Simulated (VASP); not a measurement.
Computed with PBEsol GGA, VASP's PBE PAW potentials (set 64) (plane waves; VASP 6.6.1).

A VASP calculation is set up with these files.

### POSCAR
```
ZnInGaO4
17.0445660
  0.0947928507   0.0547287036   0.5000000000
 -0.0947928507   0.0547287036   0.5000000000
  0.0000000000  -0.1094573485   0.5000000000
In Ga Zn O
1 1 1 4
Cart
  0.0000000000   0.0000000000   0.0000000000
 -0.0000000000   0.0000000459   1.1743500000
 -0.0000000000   0.0000000127   0.3256500000
  0.0000000000   0.0000000511   1.3077000000
 -0.0000000000   0.0000000075   0.1923000000
  0.0000000000   0.0000000415   1.0608000000
 -0.0000000000   0.0000000172   0.4392000000
```

INCAR:
```
# general
SYSTEM   =  ZnInGaO4
PREC     =  Accurate
ENCUT    =  240
LREAL    =  F
LASPH    =  T

# electronic loop
EDIFF    =  1E-6
NELM     =  100
ALGO     =  Normal
LMAXMIX  =  4

# smearing
ISMEAR   =  1
SIGMA    =  0.2

# functional
GGA      =  PS

# ions
ISIF     =  2

# output
LWAVE    =  F
LCHARG   =  F
```

**KPOINTS**
```
Automatic mesh
0
Gamma
10 10 10
0 0 0
```

POTCAR, in this order: In_d Ga_d Zn O (PBE.64 set). Program: vasp_std.

Output

### OSZICAR
```
       N       E                     dE             d eps       ncg     rms          rms(c)
DAV:   1     0.505113132078E+03    0.50511E+03   -0.19043E+04  8965   0.155E+03
DAV:   2     0.184432072495E+02   -0.48667E+03   -0.46773E+03  9741   0.424E+02
DAV:   3    -0.417806895292E+02   -0.60224E+02   -0.59293E+02  9480   0.153E+02
DAV:   4    -0.443478786649E+02   -0.25672E+01   -0.25504E+01 11266   0.333E+01
DAV:   5    -0.444146445183E+02   -0.66766E-01   -0.66712E-01 10319   0.491E+00    0.172E+01
DAV:   6    -0.415803666379E+02    0.28343E+01   -0.53597E+00 16077   0.452E+01    0.106E+01
DAV:   7    -0.412710861337E+02    0.30928E+00   -0.14773E+00 11035   0.876E+00    0.410E+00
DAV:   8    -0.412033311350E+02    0.67755E-01   -0.33219E-01 12117   0.515E+00    0.724E-01
DAV:   9    -0.411958906191E+02    0.74405E-02   -0.53358E-02 14137   0.340E+00    0.207E-01
DAV:  10    -0.411963529978E+02   -0.46238E-03   -0.66516E-03  9981   0.587E-01    0.128E-01
DAV:  11    -0.411964038891E+02   -0.50891E-04   -0.13426E-03 12222   0.260E-01    0.533E-02
DAV:  12    -0.411964737846E+02   -0.69895E-04   -0.17896E-04  9682   0.186E-01    0.206E-02
DAV:  13    -0.411964794193E+02   -0.56348E-05   -0.45214E-05 10907   0.907E-02    0.109E-02
DAV:  14    -0.411964797427E+02   -0.32340E-06   -0.91516E-06 10906   0.229E-02
   1 F= -.41196480E+02 E0= -.41196704E+02  d E =0.671918E-03
```

File OUTCAR:
```
------------------------ aborting loop because EDIFF is reached ----------------------------------------
  FORCE on cell =-STRESS in cart. coord.  units (eV):
  Direction    XX          YY          ZZ          XY          YZ          ZX
  --------------------------------------------------------------------------------------
  Total      -41.4493430    -41.4493523    -45.7340790      0.0000000     -0.0000018      0.0000000
  in kB     -861.7048688   -861.7050622   -950.7817420      0.0000000     -0.0000372      0.0000000
  external PRESSURE =    -891.3972243 kB  Pullay stress =       0.0000000 kB
  volume of cell :       77.07
      direct lattice vectors                 reciprocal lattice vectors
     1.615703000  0.932827000  8.522283000     0.309462816  0.178668420  0.039113143
    -1.615703000  0.932827000  8.522283000    -0.309462816  0.178668420  0.039113143
     0.000000000 -1.865653000  8.522283000     0.000000000 -0.357336840  0.039113164
 POSITION                                       TOTAL-FORCE (eV/Angst)
 -----------------------------------------------------------------------------------
      0.00000      0.00000      0.00000         0.000000     -0.000000     -1.626499
      0.00000      0.00000     20.01629         0.000000      0.000000      1.054729
      0.00000      0.00000      5.55056         0.000000      0.000000      0.198200
      0.00000      0.00000     22.28918         0.000000     -0.000000     -1.696705
      0.00000      0.00000      3.27767         0.000000     -0.000000     -1.564409
      0.00000      0.00000     18.08088         0.000000      0.000000      2.361564
      0.00000      0.00000      7.48597         0.000000      0.000000      1.273120
 -----------------------------------------------------------------------------------
    total drift:                               -0.000000     -0.000003     -0.001976
  FREE ENERGIE OF THE ION-ELECTRON SYSTEM (eV)
  ---------------------------------------------------
  free  energy   TOTEN  =       -41.1964797427 eV

  energy  without entropy=      -41.1971516607  energy(sigma->0) =      -41.19670372
```
(Selected blocks of OUTCAR.)

File OUTCAR:
```
 val. band max:        5.8765520941   @ k =   0.3000   0.3000   0.3000

 cond. band min:       6.2135519955   @ k =   0.3000   0.3000   0.3000


 Fermi energy:         5.9240151025

 k-point     1 :       0.0000    0.0000    0.0000
  band No.  band energies     occupation
      1     -15.6871      2.00000
      2     -14.6560      2.00000
      3     -13.1185      2.00000
      4     -12.5597      2.00000
      5      -9.7340      2.00000
      6      -9.7340      2.00000
      7      -9.2474      2.00000
      8      -9.2474      2.00000
      9      -8.9623      2.00000
     10      -8.1343      2.00000
     11      -8.1343      2.00000
     12      -7.9363      2.00000
     13      -7.5890      2.00000
     14      -7.5890      2.00000
     15      -1.4530      2.00000
     16      -0.4217      2.00000
     17      -0.3847      2.00000
     18      -0.3847      2.00000
     19       0.9206      2.00000
     20       0.9895      2.00000
     21       0.9895      2.00000
     22       1.5329      2.00000
     23       1.5329      2.00000
     24       2.3488      2.00000
     25       2.5711      2.00000
     26       2.5711      2.00000
     27       4.0569      2.00000
     28       4.0569      2.00000
     29       4.2396      2.00000
     30       5.4845      2.00802
     31       5.8722      1.42252
     32       5.8722      1.42252
     33       8.6088     -0.00000
     34      10.0084      0.00000
     35      10.7557      0.00000
     36      14.4899      0.00000
     37      14.4899      0.00000

 k-point     2 :       0.1000   -0.0000   -0.0000
  band No.  band energies     occupation
      1     -15.6298      2.00000
      2     -14.6087      2.00000
      3     -13.1244      2.00000
      4     -12.5528      2.00000
      5      -9.7155      2.00000
      6      -9.7057      2.00000
      7      -9.2634      2.00000
      8      -9.2495      2.00000
      9      -8.9697      2.00000
     10      -8.0911      2.00000
     11      -8.0320      2.00000
...
```

At this cut-off the stress carries a Pulay error, which pulls relaxed volumes low. The run ends as a metal, with partly filled bands at Γ, so the printed band edges don't give a gap. Real InGaZnO4 is a transparent semiconductor: semilocal functionals make gaps too small, and the coarse cut-off and the model's ordering of Ga and Zn can shift the bands further. Unless said otherwise, spin-orbit coupling is left out, though it shifts the bands of the heavy elements here.

The structure was generated: ZnInGaO4 was put into an ordered model structure, which need not be its known phase. The cell was not relaxed at this level. The run is one of a series of settings (ENCUT = 240 against the base run), some of them coarse on purpose.
